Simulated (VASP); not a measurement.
VASP runs on CaIn (space group I4/mmm) share one base input (PBEsol GGA, plane waves, VASP's PBE PAW potentials (set 64)) and change the settings named in each case.

### POSCAR
```
CaIn
1
   -3.6741700000     3.6741700000     4.2131350000
    3.6741700000    -3.6741700000     4.2131350000
    3.6741700000     3.6741700000    -4.2131350000
Ca In
4 4
Direct
  0.7500000000   0.2500000000   0.5000000000
  0.2500000000   0.7500000000   0.5000000000
  0.7068000000   0.7068000000   0.0000000000
  0.2932000000   0.2932000000   0.0000000000
  0.7832300000   0.7832300000   0.5664600000
  0.2167700000   0.2167700000   0.4335400000
  0.7832300000   0.2167700000   0.0000000000
  0.2167700000   0.7832300000   0.0000000000
```

INCAR:
```
ALGO = Normal
EDIFF = 1E-6
ENCUT = 300
GGA = PS
ISIF = 2
ISMEAR = 0
LASPH = .TRUE.
LCHARG = .FALSE.
LMAXMIX = 4
LREAL = .FALSE.
LWAVE = .FALSE.
NELM = 100
PREC = Accurate
SIGMA = 0.1
SYSTEM = CaIn
```

**KPOINTS**
```
Automatic mesh
0
Gamma
3 3 3
0 0 0
```

POTCAR, in this order: Ca_sv In_d (PBE.64 set). Program: vasp_std.

| change | E(σ→0) (eV/atom) | pressure (GPa) | −TS (eV) |
|---|---|---|---|
| base run | -3.0696 | -1.73 | -0.0204 |
| GGA removed, POTCAR Ca_sv In_d (LDA.64 set) | -3.2603 | -3.52 | -0.0205 |
| GGA_COMPAT = .FALSE., LNONCOLLINEAR = .TRUE., LSORBIT = .TRUE., MAGMOM = 0.0 0.0 0.0 0.0 0.0 0.0 0.0 0.0 0.0 0.0 0.0 0.0 0.0 0.0 0.0 0.0 0.0 0.0 0.0 0.0 0.0 0.0 0.0 0.0, program vasp_ncl | -3.0911 | -1.77 | -0.0206 |
| KPOINTS 7×7×7 Γ-centred mesh | -3.0694 | -1.74 | -0.0185 |
 Energies of different potentials or functionals have different zeros.  Unless said otherwise, spin-orbit coupling is left out, though it shifts the bands of the heavy elements here. At 300 eV the pressure can carry a Pulay error.

Left out are runs that ran out of time, are held back, or changed the cell or the kind of run, fixed moments of cells without a moment, rows past the twelfth, gaps on odd meshes, pressures of charged cells and columns that move by less than the noise.

The structure comes from a computed database's CaIn entry (I4/mmm); how it stands against other phases isn't given here. The cell was not relaxed at this level.
